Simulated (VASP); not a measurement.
Output of a VASP run:

**OSZICAR**
```
       N       E                     dE             d eps       ncg     rms          rms(c)
DAV:   1     0.655460041926E+03    0.65546E+03   -0.25243E+04  2128   0.135E+03
DAV:   2     0.287133294380E+02   -0.62675E+03   -0.56582E+03  2334   0.403E+02
DAV:   3    -0.540486051841E+02   -0.82762E+02   -0.80903E+02  2390   0.181E+02
DAV:   4    -0.565709999045E+02   -0.25224E+01   -0.25162E+01  2356   0.365E+01
DAV:   5    -0.566586602191E+02   -0.87660E-01   -0.87588E-01  2628   0.622E+00    0.370E+01
DAV:   6    -0.464120695786E+02    0.10247E+02   -0.54107E+01  2986   0.825E+01    0.401E+01
DAV:   7    -0.461861413358E+02    0.22593E+00   -0.41577E+00  3016   0.351E+01    0.237E+01
DAV:   8    -0.461158181117E+02    0.70323E-01   -0.12483E+00  3276   0.166E+01    0.140E+01
DAV:   9    -0.463038051313E+02   -0.18799E+00   -0.31804E+00  2904   0.330E+01    0.123E+01
DAV:  10    -0.460009336594E+02    0.30287E+00   -0.15223E+00  2764   0.242E+01    0.171E+00
DAV:  11    -0.460089263630E+02   -0.79927E-02   -0.46176E-02  2918   0.230E+00    0.625E-01
DAV:  12    -0.460095768109E+02   -0.65045E-03   -0.39643E-03  2786   0.517E-01    0.413E-01
DAV:  13    -0.460095550325E+02    0.21778E-04   -0.20580E-03  3274   0.841E-01    0.241E-01
DAV:  14    -0.460093276877E+02    0.22734E-03   -0.82145E-04  3202   0.589E-01    0.102E-01
DAV:  15    -0.460093472694E+02   -0.19582E-04   -0.70629E-05  3034   0.754E-02    0.777E-02
DAV:  16    -0.460093617543E+02   -0.14485E-04   -0.28863E-05  2988   0.793E-02    0.204E-02
DAV:  17    -0.460093622183E+02   -0.46406E-06   -0.59399E-06  2456   0.294E-02
   1 F= -.46009362E+02 E0= -.45970728E+02  d E =-.772683E-01  mag=     9.4680
```

File OUTCAR:
```
------------------------ aborting loop because EDIFF is reached ----------------------------------------
  FORCE on cell =-STRESS in cart. coord.  units (eV):
  Direction    XX          YY          ZZ          XY          YZ          ZX
  --------------------------------------------------------------------------------------
  Total       -5.3043314     -5.0255685     -5.5088933     -0.3937155      1.0130830     -0.2069747
  in kB      -81.8286901    -77.5282796    -84.9844195     -6.0737577     15.6285963     -3.1929514
  external PRESSURE =     -81.4471298 kB  Pullay stress =       0.0000000 kB
  volume of cell :      103.86
      direct lattice vectors                 reciprocal lattice vectors
     2.597093000  1.499433000  4.444981000     0.192522948  0.111153152  0.074990938
    -2.597093000  1.499433000  4.444981000    -0.192522948  0.111153152  0.074990938
     0.000000000 -2.998865000  4.444981000     0.000000000 -0.222306303  0.074990963
 POSITION                                       TOTAL-FORCE (eV/Angst)
 -----------------------------------------------------------------------------------
     -0.00962      0.01924      6.70462         0.250017     -0.981678     -0.686166
      0.01606      0.00590      0.05211        -0.290928     -0.003250     -0.297360
      0.45088     -1.45434      5.54341         0.133992     -0.279011      0.009990
      1.04958      1.16859      5.53904         0.223009     -0.009095     -0.171969
     -1.50363      0.29569      5.55667        -0.513422      0.215940     -0.222969
     -0.39783      1.46519      7.69588        -0.543670      1.372564      1.113813
     -1.09744     -1.17839      7.80171         0.176610      0.083351     -0.098684
      1.49201     -0.32186      7.77887         0.564391     -0.398820      0.353345
 -----------------------------------------------------------------------------------
    total drift:                                0.000026      0.001184     -0.001674
  FREE ENERGIE OF THE ION-ELECTRON SYSTEM (eV)
  ---------------------------------------------------
  free  energy   TOTEN  =       -46.0093622183 eV

  energy  without entropy=      -45.9320938888  energy(sigma->0) =      -45.97072805

 total charge

# of ion       s       p       d       tot
------------------------------------------
    1        0.367   0.583   5.860   6.809
    2        0.333   0.504   5.805   6.642
    3        1.771   4.363   0.000   6.134
    4        1.771   4.360   0.000   6.131
    5        1.771   4.362   0.000   6.134
    6        1.773   4.370   0.000   6.143
    7        1.771   4.361   0.000   6.132
    8        1.771   4.359   0.000   6.130
--------------------------------------------------
tot         11.329  27.262  11.664  50.255

 magnetization (x)

# of ion       s       p       d       tot
------------------------------------------
    1        0.019   0.030   3.974   4.023
    2        0.022   0.030   4.004   4.056
    3        0.009   0.177   0.000   0.185
    4        0.009   0.181   0.000   0.190
    5        0.009   0.180   0.000   0.189
    6        0.009   0.187   0.000   0.196
    7        0.009   0.182   0.000   0.191
    8        0.009   0.179   0.000   0.188
--------------------------------------------------
tot          0.094   1.146   7.978   9.219
```
(Selected blocks of OUTCAR.)

**POSCAR**
```
FeF3
1
    2.5970930000     1.4994330000     4.4449810000
   -2.5970930000     1.4994330000     4.4449810000
    0.0000000000    -2.9988650000     4.4449810000
Fe F
2 6
Direct
  0.5030710000   0.5067770000   0.4985090000
  0.0076550000   0.0014730000   0.0025950000
  0.3408550000   0.1672460000   0.7390150000
  0.7473380000   0.3432020000   0.1555940000
  0.1600820000   0.7390500000   0.3509670000
  0.6633910000   0.8165730000   0.2514010000
  0.2427930000   0.6653570000   0.8470220000
  0.8348160000   0.2603220000   0.6548970000
```

Task: Reconstruct the remaining input files.

Result: This is not unique; one that fits is the input of the run itself, PBEsol GGA, plane waves, VASP's PBE PAW potentials (set 64).

**INCAR**
```
# general
SYSTEM =FeF3
PREC   =Accurate
ENCUT  =400   # plane-wave cut-off (eV)
LREAL  =.FALSE.   # projection in real space or not
LASPH  =.TRUE.

# electronic loop
EDIFF  =1E-6
NELM   =100   # most electronic steps
ALGO   =Normal
LMAXMIX=4   # l cut-off of mixed one-centre charges

# smearing
ISMEAR =-1
SIGMA  =0.1   # width (eV)

# functional
GGA    =PS

# spin
ISPIN  =2
MAGMOM =2*4.0 6*0.0

# ions
ISIF   =2

# output
LWAVE  =.FALSE.
LCHARG =.FALSE.
LORBIT =11
```

### KPOINTS
```
Automatic mesh
0
Gamma
3 3 3
0 0 0
```

POTCAR, in this order: Fe F (PBE.64 set). Program: vasp_std.

At this cut-off the stress carries a Pulay error, which pulls relaxed volumes low. The moments were started parallel, and other spin orders were not tried in this run.

The structure comes from a measured FeF3 entry of the Crystallography Open Database, whose conditions weren't checked. The cell was not relaxed at this level, atoms are displaced from their ideal sites. The k-mesh is coarse (spacing up to 0.49 per Å, 2π included), so the numbers may not be converged in it.
